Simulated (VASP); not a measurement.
A convergence study with VASP on K₂S (antifluorite): a few settings are varied, all else stays as given below, so the limit is that of these other settings. The cell's lengths are 1 % over those of the tabulated start and one atom is moved, so it is off equilibrium.

```yaml
crystal:
  lattice:
    - [0.00000, 3.74205, 3.74205]
    - [3.74205, 0.00000, 3.74205]
    - [3.74205, 3.74205, 0.00000]
  atoms:
    - { symbol: K, position: [0.25000, 0.25000, 0.25000] }
    - { symbol: K, position: [0.75000, 0.75000, 0.75000] }
    - { symbol: S, position: [0.99190, 0.00810, 0.00810] }
```

These are PBE GGA, VASP's PBE PAW potentials (set 64) (plane waves; VASP 6.6.1) values and carry that method's errors. The last row used: ADDGRID = .TRUE., 500 eV cut-off, 6×6×6 Γ-centred mesh, Gaussian smearing of 0.050 eV, potentials K_sv S.

Gaps are read on the run's mesh, which can miss a band edge.

```json
[
 {"setting": "ADDGRID = unset, ENCUT = 200, PREC = Low", "E (eV/atom)": "-3.1413", "pressure (GPa)": "-2.39", "gap on the mesh (eV)": "2.321", "plane waves": "692"},
 {"setting": "ADDGRID = unset, ENCUT = 200, PREC = Normal", "E (eV/atom)": "-3.1409", "pressure (GPa)": "-2.39", "gap on the mesh (eV)": "2.321", "plane waves": "692"},
 {"setting": "ADDGRID = .TRUE., ENCUT = 200, PREC = Normal", "E (eV/atom)": "-3.1408", "pressure (GPa)": "-2.39", "gap on the mesh (eV)": "2.321", "plane waves": "692"},
 {"setting": "ADDGRID = .TRUE., ENCUT = 200, PREC = Accurate", "E (eV/atom)": "-3.1392", "pressure (GPa)": "-2.42", "gap on the mesh (eV)": "2.322", "plane waves": "692"},
 {"setting": "ADDGRID = unset, ENCUT = 300, PREC = Low", "E (eV/atom)": "-3.1392", "pressure (GPa)": "-0.32", "gap on the mesh (eV)": "2.299", "plane waves": "1258"},
 {"setting": "ADDGRID = unset, ENCUT = 300, PREC = Normal", "E (eV/atom)": "-3.1387", "pressure (GPa)": "-0.32", "gap on the mesh (eV)": "2.299", "plane waves": "1258"},
 {"setting": "ADDGRID = .TRUE., ENCUT = 300, PREC = Normal", "E (eV/atom)": "-3.1387", "pressure (GPa)": "-0.32", "gap on the mesh (eV)": "2.299", "plane waves": "1258"},
 {"setting": "ADDGRID = .TRUE., ENCUT = 300, PREC = Accurate", "E (eV/atom)": "-3.1387", "pressure (GPa)": "-0.32", "gap on the mesh (eV)": "2.299", "plane waves": "1258"},
 {"setting": "ADDGRID = unset, ENCUT = 400, PREC = Low", "E (eV/atom)": "(withheld)", "pressure (GPa)": "(withheld)", "gap on the mesh (eV)": "2.298", "plane waves": "1932"},
 {"setting": "ADDGRID = unset, ENCUT = 400, PREC = Normal", "E (eV/atom)": "-3.1390", "pressure (GPa)": "-0.09", "gap on the mesh (eV)": "2.298", "plane waves": "1932"},
 {"setting": "ADDGRID = .TRUE., ENCUT = 400, PREC = Normal", "E (eV/atom)": "-3.1390", "pressure (GPa)": "-0.09", "gap on the mesh (eV)": "2.298", "plane waves": "1932"},
 {"setting": "ADDGRID = .TRUE., ENCUT = 400, PREC = Accurate", "E (eV/atom)": "-3.1390", "pressure (GPa)": "-0.09", "gap on the mesh (eV)": "2.298", "plane waves": "1932"},
 {"setting": "ADDGRID = unset, ENCUT = 500, PREC = Low", "E (eV/atom)": "(withheld)", "pressure (GPa)": "-0.11", "gap on the mesh (eV)": "2.298", "plane waves": "2698"},
 {"setting": "ADDGRID = unset, ENCUT = 500, PREC = Normal", "E (eV/atom)": "-3.1390", "pressure (GPa)": "-0.11", "gap on the mesh (eV)": "2.298", "plane waves": "2698"},
 {"setting": "ADDGRID = .TRUE., ENCUT = 500, PREC = Normal", "E (eV/atom)": "-3.1390", "pressure (GPa)": "-0.11", "gap on the mesh (eV)": "2.298", "plane waves": "2698"},
 {"setting": "ADDGRID = .TRUE., ENCUT = 500, PREC = Accurate", "E (eV/atom)": "-3.1390", "pressure (GPa)": "-0.11", "gap on the mesh (eV)": "2.298", "plane waves": "2698"}
]
```

Question: Fill in the missing entries.

Answer: 
- ADDGRID = unset, ENCUT = 500, PREC = Low, E (eV/atom): -3.1393
- ADDGRID = unset, ENCUT = 400, PREC = Low, E (eV/atom): -3.1395
- ADDGRID = unset, ENCUT = 400, PREC = Low, pressure (GPa): -0.10

Left out are rungs that failed or repeat a setting and relaxations that didn't move; long series are thinned to 24 rows.

The compound is K2S in the antifluorite structure. The cell was not relaxed at this level, it is distorted from the ideal structure.
